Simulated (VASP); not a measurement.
Set up this calculation in VASP 6.6.1, as the native input.

```
Task                   : single point
Functional             : PBE
Dispersion             : D3(BJ)
Potentials or basis    : VASP PAW PBE potentials, release 64 (Ga_d, As, N, C, H)
Cutoff                 : 400 eV
k mesh                 : 3 × 2 × 1
Occupations            : gaussian, width 0.05 eV
Spin                   : no spin polarisation
Further INCAR settings : LREAL = Auto; ALGO = Normal; EDIFF = 1e-07; NBANDS = 226; ISYM = 0
```

The structure of Ga20As20H5C5N lies in POSCAR:

```
Ga20As20H5C5N
1.0
    7.9945492681      0.0000000000      0.0000000000
    0.0000000000     11.3060000000      0.0000000000
    0.0000000000      0.0000000000     23.4945492681
Ga As N C H
20 20 1 5 5
Direct
    0.0000000000      0.0000000000      0.1064076596
    0.7500000000      0.2500000000      0.1914757872
    0.2500000000      0.2500000000      0.1914757872
    0.5000000000      0.0000000000      0.1064076596
    0.5000000000      0.0000000000      0.2765439149
    0.2500000000      0.2500000000      0.3616120426
    0.7500000000      0.2500000000      0.3616120426
    0.0000000000      0.0000000000      0.2765439149
    0.0000000000      0.0000000000      0.4466801703
    0.5000000000      0.0000000000      0.4466801703
    0.0000000000      0.5000000000      0.1064076596
    0.7500000000      0.7500000000      0.1914757872
    0.2500000000      0.7500000000      0.1914757872
    0.5000000000      0.5000000000      0.1064076596
    0.5000000000      0.5000000000      0.2765439149
    0.2500000000      0.7500000000      0.3616120426
    0.7500000000      0.7500000000      0.3616120426
    0.0000000000      0.5000000000      0.2765439149
    0.0000000000      0.5000000000      0.4466801703
    0.5000000000      0.5000000000      0.4466801703
    0.0000000000      0.3750000000      0.1914757872
    0.5000000000      0.3750000000      0.1914757872
    0.7500000000      0.1250000000      0.1064076596
    0.2500000000      0.1250000000      0.1064076596
    0.5000000000      0.3750000000      0.3616120426
    0.0000000000      0.3750000000      0.3616120426
    0.2500000000      0.1250000000      0.2765439149
    0.7500000000      0.1250000000      0.2765439149
    0.7500000000      0.1250000000      0.4466801703
    0.2500000000      0.1250000000      0.4466801703
    0.0000000000      0.8750000000      0.1914757872
    0.5000000000      0.8750000000      0.1914757872
    0.7500000000      0.6250000000      0.1064076596
    0.2500000000      0.6250000000      0.1064076596
    0.5000000000      0.8750000000      0.3616120426
    0.0000000000      0.8750000000      0.3616120426
    0.2500000000      0.6250000000      0.2765439149
    0.7500000000      0.6250000000      0.2765439149
    0.7500000000      0.6250000000      0.4466801703
    0.2500000000      0.6250000000      0.4466801703
    0.5000000000      0.5000000000      0.5322441867
    0.4868446976      0.4001918457      0.5611846653
    0.4861843549      0.3950091235      0.6201648786
    0.5000254226      0.4999966611      0.6502387399
    0.5138429072      0.6049901669      0.6201658786
    0.5131553116      0.5998082241      0.5611846855
    0.4763577153      0.3207572861      0.5357106487
    0.4751750462      0.3112773209      0.6419018346
    0.5000557464      0.4999955603      0.6962429462
    0.5248815261      0.6887163696      0.6419024115
    0.5236223619      0.6792446281      0.5357113999
```

The cell was built by a generator and needn't be a form met in nature.

One way to write it, as run:

INCAR

```
PREC = Accurate
ENCUT = 400
EDIFF = 1E-7
ISMEAR = 0
SIGMA = 0.05
LREAL = Auto
LASPH = True
NELM = 100
ALGO = Normal
ISIF = 2
LWAVE = False
LCHARG = False
GGA = PE
IVDW = 12
NBANDS = 226
ISYM = 0
```

KPOINTS

```
Automatic mesh
0
Gamma
  3 2 1
```

Potentials or basis: VASP PAW PBE potentials, release 64 (Ga_d, As, N, C, H).

The run is started by

```bash
$ cat potpaw_PBE.64/Ga_d/POTCAR potpaw_PBE.64/As/POTCAR potpaw_PBE.64/N/POTCAR potpaw_PBE.64/C/POTCAR potpaw_PBE.64/H/POTCAR > POTCAR
$ mpirun -np 8 vasp_std > vasp.out
```

It gave:

```yaml
Largest_force: 1.755 eV/Å
Band_gap_on_the_k_mesh: none (metal or under the smearing width)
Dispersion_energy_per_atom: -0.208 eV
```

It took 21 min on 8 MPI ranks on Intel(R) Xeon(R) Platinum 8375C CPU @ 2.90GHz (Ice Lake) (shared host), peak memory 0.52 GiB a rank.
